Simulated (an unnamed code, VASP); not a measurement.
# Cross-check of SnTe between VASP and the unnamed code, part 2 of 2

Wanted: the spread between two codes on one cell, functional and k mesh. The cell is taken from a series of runs on this material, whose earlier steps may have relaxed, scaled, displaced or heated it; both programs get it as it stands.

VASP 6.6.1 and the unnamed code.

So far. Step 2 (VASP: single point, HSE06): The gap is read on the k-mesh alone, so it is an upper bound where the band edges lie off the mesh. The k-mesh is coarse for exact exchange; levels may shift by about 0.1 eV on a finer one.

## Step 3: unnamed code: single point, HSE06

Level of this step: the unnamed code beside VASP: Kohn-Sham DFT, plane waves, HSE06 (unnamed code).

The unnamed code runs on its PAW soft_1 files.

The same cell, functional and mesh now go to the unnamed code, which takes its cutoff from its data sets.

Input file input.yaml:

```yaml
crystal:
  lattice:
    - [4.6996032096, 0.0, 0.0]
    - [0.0, 4.544719793, 0.0]
    - [0.0, 0.0, 41.6]
  atoms:
    - { symbol: Sn, position: [0.0794067284, 0.25, 0.3905027063] }
    - { symbol: Sn, position: [0.5813456068, 0.75, 0.4603945484] }
    - { symbol: Te, position: [0.5175061868, 0.75, 0.3897058826] }
    - { symbol: Te, position: [0.0158126123, 0.25, 0.4604911314] }
    - { symbol: Sn, position: [0.9205932716, 0.75, 0.6094972937] }
    - { symbol: Sn, position: [0.4186543932, 0.25, 0.5396054516] }
    - { symbol: Te, position: [0.4824938132, 0.25, 0.6102941174] }
    - { symbol: Te, position: [0.9841873877, 0.75, 0.5395088686] }
  periodic: [true, true, false]
kpoints:
  mp_grid: { grid: [4, 4, 1] }
  band_path:
    path:
      - [0.0, 0.0, 0.0]
      - [0.5, 0.0, 0.0]
      - [0.5, 0.5, 0.0]
      - [0.0, 0.5, 0.0]
      - [0.4, 0.0, 0.0]
    npoints: 1
hamiltonian:
  xc: hse06
  pseudopotentials: { kind: paw, paw: { folder: soft_1 } }
scf:
  occupations: { method: fixed }
  n_extra_bands: 6
output:
  eigenvalues: true
  write_density: true
  write_potential: true
  elf: true
  volumetric_format: npy
```

Launch:

```sh
$ dft run input.yaml --threads 3 --pin off --max-ram 92160MiB --backend cuda --events-out ev --progress --plain --runs-dir out --devices 1 --max-vram 13GiB
```

Numbers of over 12 decimals in the logs are rounded to 6 here.

The program printed:

```text
scf.n_extra_bands = 6 over 60 filled bands (N_el = 120.0): the run solves 66 bands
GPUs: using 1 of 1 available (devices: 1).
Engine: dft, x86_64-unknown-linux-gnu
Pseudopotentials: kind: paw
Pseudopotential: Sn, paw, valence charge 14, recommended cutoff 420 eV (normal), soft_1/Sn.paw
Pseudopotential: Te, paw, valence charge 16, recommended cutoff 420 eV (normal), soft_1/Te.paw
Functional definition: HSE06
  parameter a = 0.25
  parameter omega = 0.11/bohr
  exchange = pbe_x - a*pbe_x_sr(omega) + a*exact_x_sr(omega)
  correlation = pbe_c
davidson cushion auto → on  (no smearing: the cushion is to keep the highest requested band from converging to the state above it; pin scf.eigensolver.cushion to override)
device memory: the entry about to start is reckoned to put 5.5 GiB on a device that reports 43.5 GiB free (of which the cap on the GPU budget leaves the run 13.0 GiB)
GPU FFT provider: cuFFT
GPU libraries: cuBLAS 13.8.2, cuFFT 12.4.0, cuSOLVER 12.3.4
Crystal: 8 atoms, lattice volume = 888.509 Å³
Basis set: ecut = 420 eV, 17335 PW (Γ)
Bands: 66, of which v1, the nominal top of the filled ones, is band 60 counted from 1 (59 counted from 0)
Symmetry: 4 space group operations
Space group: P21/m (ITA 11), of the structure as read, at distance tolerance 9.6e-5 Å
k-points: 9 of 16
Non-local potential: Sn, projectors of the file, l = 0: 2, l = 1: 2, l = 2: 2, l = 3: 1
Non-local potential: Te, projectors of the file, l = 0: 2, l = 1: 2, l = 2: 2, l = 3: 1
PAW form: soft (Blöchl's): semilocal exchange-correlation on the pseudo side does not see the compensation charge
PAW frozen core: Sn, regenerated for the run's functional, and the local potential with it (the file was generated under x = pbe(κ = 0.804, μ = 0.219515), c = pbe(β = 0.066725))
PAW frozen core: Te, regenerated for the run's functional, and the local potential with it (the file was generated under x = pbe(κ = 0.804, μ = 0.219515), c = pbe(β = 0.066725))
PAW one-centre angular grid: Sn, 590 points (default); XC on 64 Gauss nodes
PAW one-centre angular grid: Te, 590 points (default); XC on 64 Gauss nodes
Initial density: superposition of atomic densities (neutral atoms: chi_scale 0, normalization atom)
Initial wavefunctions: pseudopotential atomic-orbital guess
GPU buffer pool allocated for 294912 grid points (all kernels)
GPU transforms: local potential and band sums: pruned to the plane-wave sphere, on 32×32×288
Functional: x = pbe(κ = 0.804, μ = 0.219515), c = pbe(β = 0.066725), warm-up for x = pbe(κ = 0.804, μ = 0.219515) + 0.25 (exact − pbe) at short range (hse, ω = 0.207870 Å⁻¹), c = pbe(β = 0.066725); HSE06 as pw.x's `hse` composes it (authors' and Libxc's form: `xc: wpbeh`)
iter 1 solved again at ethr=1.13e-3 eV; its pass at ethr=1.00e-1 eV (dr2=1.35e0 eV) is discarded
SCF iter   1: F=—  HF=-52019.620545 eV  |F-HF|=—  |Δ(HF+E_count)|=         —  Δρ=8.87e-3  dr2=1.41e0  ethr=1.13e-3  ⟨swp⟩=6.8  Hψ=3366  notcnv=0
preconditioner: auto → none  [insulator: Δε(μ)=1.384 eV  Ē_g=6.958 eV  n_scr=120 (ndim 8)  ℏωp=7.9 eV  f_vac=0.673]
SCF iter   2: F=—  HF=-52019.403517 eV  |F-HF|=—  |Δ(HF+E_count)|=   2.17e-1  Δρ=4.73e-3  dr2=6.94e-1  ethr=1.13e-3  ⟨swp⟩=4.4  Hψ=1558  notcnv=0
SCF iter   3: F=—  HF=-52019.620688 eV  |F-HF|=—  |Δ(HF+E_count)|=   2.17e-1  Δρ=4.43e-3  dr2=3.25e0  ethr=5.78e-4  ⟨swp⟩=5.0  Hψ=1517  notcnv=0  defer=1  recentre
SCF iter   4: F=—  HF=-52019.329734 eV  |F-HF|=—  |Δ(HF+E_count)|=   2.91e-1  Δρ=2.47e-3  dr2=1.01e-1  ethr=5.78e-4  ⟨swp⟩=3.9  Hψ=1391  notcnv=0  defer=6
iter 5 solved again at ethr=1.76e-6 eV; its pass at ethr=8.42e-5 eV (dr2=2.11e-3 eV) is discarded
SCF iter   5: F=—  HF=-52019.330604 eV  |F-HF|=—  |Δ(HF+E_count)|=   8.70e-4  Δρ=6.05e-4  dr2=2.36e-3  ethr=1.76e-6  ⟨swp⟩=4.8  Hψ=3345  notcnv=0
SCF iter   6: F=—  HF=-52019.330724 eV  |F-HF|=—  |Δ(HF+E_count)|=   1.20e-4  Δρ=2.28e-4  dr2=4.97e-4  ethr=1.76e-6  ⟨swp⟩=3.7  Hψ=1474  notcnv=0
SCF iter   7: F=-52019.330662 eV  HF=-52019.330698 eV  |F-HF|=3.61e-5  |Δ(HF+E_count)|=   2.64e-5  Δρ=8.46e-5  dr2=6.64e-5  ethr=4.14e-7  ⟨swp⟩=3.4  Hψ=1422  notcnv=0
SCF 1 stopped early in 7 iterations: F = -52019.330662 eV  dr2 = 6.64e-5
  greatest PAW one-centre occupation: 0.998 electrons in one spin orbital (limit 2), on the Te atom at site 7 (counted from 0), in its partial waves of l = 2
GPU FFT provider: cuFFT
GPU libraries: cuBLAS 13.8.2, cuFFT 12.4.0, cuSOLVER 12.3.4
Initial density: handed on by an earlier stage of this run
Initial wavefunctions: those handed on with the density
GPU buffer pool allocated for 294912 grid points (all kernels)
GPU transforms: local potential and band sums: pruned to the plane-wave sphere, on 32×32×288
[...]
preconditioner: auto → none  [insulator: Δε(μ)=1.537 eV  Ē_g=7.800 eV  n_scr=120 (ndim 8)  ℏωp=7.9 eV  f_vac=0.680]
SCF iter   2: F=—  HF=-52053.313441 eV  |F-HF|=—  |Δ(HF+E_count)|=   1.45e-2  Δρ=6.30e-4  dr2=7.27e-3  ethr=5.54e-7  ⟨swp⟩=5.2  Hψ=2574  notcnv=0
SCF iter   3: F=—  HF=-52053.340523 eV  |F-HF|=—  |Δ(HF+E_count)|=   2.71e-2  Δρ=5.61e-4  dr2=4.80e-3  ethr=5.54e-7  ⟨swp⟩=5.4  Hψ=2562  notcnv=0  defer=1
SCF iter   4: F=—  HF=-52053.339205 eV  |F-HF|=—  |Δ(HF+E_count)|=   1.32e-3  Δρ=8.38e-5  dr2=3.59e-4  ethr=5.54e-7  ⟨swp⟩=4.2  Hψ=2258  notcnv=0
SCF iter   5: F=—  HF=-52053.340158 eV  |F-HF|=—  |Δ(HF+E_count)|=   9.53e-4  Δρ=9.80e-5  dr2=1.37e-4  ethr=1.82e-7  ⟨swp⟩=4.9  Hψ=1933  notcnv=0
SCF iter   6: F=-52053.340122 eV  HF=-52053.340125 eV  |F-HF|=2.65e-6  |Δ(HF+E_count)|=   3.34e-5  Δρ=2.32e-5  dr2=1.82e-5  ethr=1.04e-7  ⟨swp⟩=3.0  Hψ=1408  notcnv=0
SCF 2 stopped early in 6 iterations: F = -52053.340122 eV  dr2 = 1.82e-5
hybrid outer 1: dexx = +3.088e-2 eV, tail = 3.17e-4 eV
GPU FFT provider: cuFFT
GPU libraries: cuBLAS 13.8.2, cuFFT 12.4.0, cuSOLVER 12.3.4
GPU buffer pool allocated for 294912 grid points (all kernels)
GPU transforms: local potential and band sums: pruned to the plane-wave sphere, on 32×32×288
Exchange kernel: α = 0.2500, screened, ω = 0.2079 Å⁻¹, Wigner–Seitz truncation, v(0) = 1044.5275 eV·Å³, q-mesh 4×4×1, nearest image of the exchange supercell L = 18.18 Å, pair-density grid 24×24×180, without the augmentation charges, whose exchange is taken in its separable form by FFT convolution over the k-point mesh (sized by the pseudopotential files, 32×32×288 at the most), smooth part of the exact exchange by density-matrix convolution in up to 9.64 GiB of GPU memory as planned if the GPU has room (build and FFT work areas not counted)
Frozen-core exchange: fock
SCF iter   1: F=—  HF=-52053.337660 eV  |F-HF|=—  |Δ(HF+E_count)|=         —  Δρ=2.83e-5  dr2=2.30e-5  ethr=1.32e-6  ⟨swp⟩=3.0  Hψ=1421  notcnv=0
preconditioner: auto → none  [insulator: Δε(μ)=1.538 eV  Ē_g=7.790 eV  n_scr=120 (ndim 8)  ℏωp=7.9 eV  f_vac=0.680]
iter 2 solved again at ethr=1.13e-9 eV; its pass at ethr=1.34e-8 eV (dr2=1.36e-6 eV) is discarded
SCF iter   2: F=—  HF=-52053.337657 eV  |F-HF|=—  |Δ(HF+E_count)|=   2.37e-6  Δρ=1.10e-5  dr2=3.52e-6  ethr=1.13e-9  ⟨swp⟩=3.0  Hψ=3159  notcnv=0
SCF iter   3: F=—  HF=-52053.337669 eV  |F-HF|=—  |Δ(HF+E_count)|=   1.15e-5  Δρ=8.88e-6  dr2=1.89e-6  ethr=1.13e-9  ⟨swp⟩=5.7  Hψ=1918  notcnv=0  defer=2
SCF iter   4: F=-52053.337668 eV  HF=-52053.337668 eV  |F-HF|=7.36e-9  |Δ(HF+E_count)|=   5.51e-7  Δρ=1.70e-6  dr2=7.07e-8  ethr=1.13e-9  ⟨swp⟩=4.0  Hψ=1532  notcnv=0
SCF 3 converged in 4 iterations: F = -52053.337668 eV  dr2 = 7.07e-8
hybrid outer 2: dexx = +1.085e-5 eV, tail = 3.74e-7 eV, Δε = 4.21e-3 eV (about 1.99e-4 eV left of the loop's levels)
device memory: the entry about to start is reckoned to put 2.1 GiB on a device that reports 44.9 GiB free (of which the cap on the GPU budget leaves the run 13.0 GiB)
NSCF: frozen V_eff on 5 k-points
WARN: The output density's exchange-correlation potential varies sharply where the density is thin. Do not read a vacuum level from v_tot or v_xc, or from such a field of the output density. On a cell that repeats whose density bears no net charge and no dipole along the vacuum's axis use v_es (v_loc + v_h of the components); under efield.dipole_correction with no amplitude use v_es + v_field, which holds any externa [...]
hybrid SCF converged: 2 outer / 10 inner (+7 warm-up), last move |dexx| = 1.09e-5 eV, tail = 3.74e-7 eV
Stability not checked: this state was not tested for a lower state beside it, because the functional holds exact exchange (a hybrid, or Hartree-Fock), whose exchange loop this test does not read (fock_operator; see scf.lower_state_search)
Free energy (F): -52053.337666 eV
Frozen-core exchange: fock
Harris-Foulkes:  -52053.337666 eV  (|F-HF|=7.36e-9)
Internal energy: -52053.337666 eV  (E = F + TS)
E sigma→0 (E₀):  -52053.337666 eV
Fermi energy:    -4.780368 eV
--- Per-component energies (eV) ---
  E_band       = -3262.120596
  E_kinetic    = 1345.521683
  E_local      = -401767.643635  (includes V_loc(G=0)·N_el)
  E_nonlocal   = 827.634648
  E_hartree    = 200086.518167
  E_xc         = -794.922046
  E_vxc        = -581.554608  (∫ρ·V_xc dr)
  E_exx        = -324.741278  (= α·E_x^exact, valence–valence)
  E_paw        = -36065.047128  (= ΣΔE_a)
  E_vpaw       = -2609.646821  (= ΣTr[D̂ρ^β])
  E_aug_tail   = 0.001564  (compensation charges beyond the density's cutoff)
  E_ewald      = 184639.027650
  E_core_change = 0.312709  (= ΣΔE_core)
  E_smearing   = -0.000000  (= −TS)
  E_closure    = 0.000000  (closes the sum)
  Σ components = -52053.337666   (vs F -52053.337666, Δ=-7.28e-12)
--- Band table (eV; the first three rows and the last of 9) ---
  k-point 0: bands = [... 56 lower, -6.3820, -6.2785, -5.4642, -5.1838, -3.1675, -1.7998, -1.5641, -1.5069, ... 2 higher]
  k-point 1: bands = [... 56 lower, -5.8044, -5.6449, -5.3395, -5.2765, -3.0269, -2.5822, -2.2751, -2.0527, ... 2 higher]
  k-point 2: bands = [... 56 lower, -5.3957, -5.3957, -5.1074, -5.1074, -3.1585, -3.1585, -2.9211, -2.9211, ... 2 higher]
  k-point 8: bands = [... 56 lower, -6.5308, -6.5308, -6.2760, -6.2760, -1.5690, -1.5690, -1.4465, -1.4465, ... 2 higher]
  the weakly bound empty levels are not read free of the cell's end (exact_exchange)
```

The job ended after 89 s (1 × NVIDIA H100 80GB HBM3 (shared by up to 6 runs) with 3 threads of AMD EPYC 7R13 (Zen 3), shared host; peak memory 2.3 GiB).

## Step 4: Comparison

Known differences besides the potentials themselves: exact exchange at q = 0 is treated differently, which shows on coarse meshes; VASP keeps PBE cores, the unnamed code makes them for the functional; fixed occupations in the unnamed code, narrow Gaussian smearing in VASP; the unnamed code cuts the interaction across the vacuum, VASP repeats the sheet with a dipole correction (LDIPOL); the data sets hold 120 valence electrons in the unnamed code (on its PAW soft_1 files) and 80 in VASP; the cutoff is 420 eV in the unnamed code and 400 eV in VASP; VASP takes a coarser grid for exact exchange (PRECFOCK = Fast). Total energies have different zeros and are not compared.

Both answers:

| quantity | unnamed code | VASP | difference |
| --- | --- | --- | --- |
| gap on the k mesh (eV) | 1.538 | 1.540 | -0.002 |

A gap on the mesh is an upper bound, since the band edges may lie between its points. Where the cell holds vacuum, a pressure given here is an average over it and none of the material.

## Step 5: Outcome

- difference in gap on the k mesh (single point, HSE06): -0.0019 eV

What this shows: The difference in gap on the k mesh is -0.0019 eV (single point, HSE06), within the 0.08 eV picked in this series as the mark of a large difference. The data sets hold unlike numbers of valence electrons (120 in the unnamed code and 80 in VASP), so part of the differences may come from the potentials. Such differences can come from data sets, numerical settings and the points named under the comparisons, not from the functional's error against experiment.

[Lines on the potential files, build, host, timing and source positions are cut from VASP's logs without a mark.]

[Logs are printed without paths, hosts, clocks, repeated set-up lines and the standing remarks that a program may print on its own settings, such as how far it seeks lower states.]

[Hosts, paths, dates, database ids (printed as entryN), source tags and the programs' standing remarks are cut or masked in the printed files.]

[VASP runs that did not converge can be left out without a line of their own.]
